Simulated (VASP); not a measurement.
Input of a VASP 6.6.1 run:

The input INCAR:

```
SYSTEM = AlInBi2
PREC = Accurate ; ENCUT = 520
EDIFF = 1E-7 ; ISMEAR = -1
SIGMA = 0.02 ; LREAL = .False.
LASPH = .True. ; NELM = 100
ALGO = Fast ; ISIF = 2
LWAVE = .False. ; LCHARG = .True.
GGA = PS ; LELF = .True.
LVHAR = .True. ; NBANDS = 31
```

The input KPOINTS:

```
Automatic mesh
0
Gamma
  4 4 4
  0 0 0
```

The input POSCAR:

```
AlInBi2
1.0
    2.3216307406      1.3403941330      7.5726068124
   -2.3216307406      1.3403941330      7.5726068124
    0.0000000000     -2.6807882660      7.5726068124
Al In Bi
1 1 2
Direct
    1.0004510938      0.0004510938      0.0004510938
    0.4994155327      0.4994155327      0.4994155327
    0.3708326844      0.3708326844      0.3708326844
    0.8793006890      0.8793006890      0.8793006890
```

Potentials or basis: VASP PAW PBE potentials, release 64 (Al, In_d, Bi_d).

Run with:

```sh
$ cat potpaw_PBE.64/Al/POTCAR potpaw_PBE.64/In_d/POTCAR potpaw_PBE.64/Bi_d/POTCAR > POTCAR
$ mpirun -np 1 vasp_std > vasp.out
```

Question: Estimate the band gap on the k mesh.

Answer: None (metal or under the smearing width).

Question: Estimate the pressure.

Answer: -0.3 GPa.

Question: Estimate the largest force.

Answer: 0.056 eV/Å.

Stress tensor (GPa, compression positive):
```
-0.08  0.00  0.00
 0.00 -0.08  0.00
 0.00  0.00 -0.78
```

Caveat: the k mesh is coarse (spacing up to 0.40 Å⁻¹), so the values aren't converged; the PAW data sets were made with another functional, which shifts forces and pressure a little; spin-orbit coupling is left out, which moves the levels of the heavy elements.

Timing: the PBEsol single point behind this (4 atoms in its input) took 1.8 min of wall time on one MPI rank of Intel Xeon 6975P-C (Granite Rapids). The host was shared with other jobs, which can slow a run.
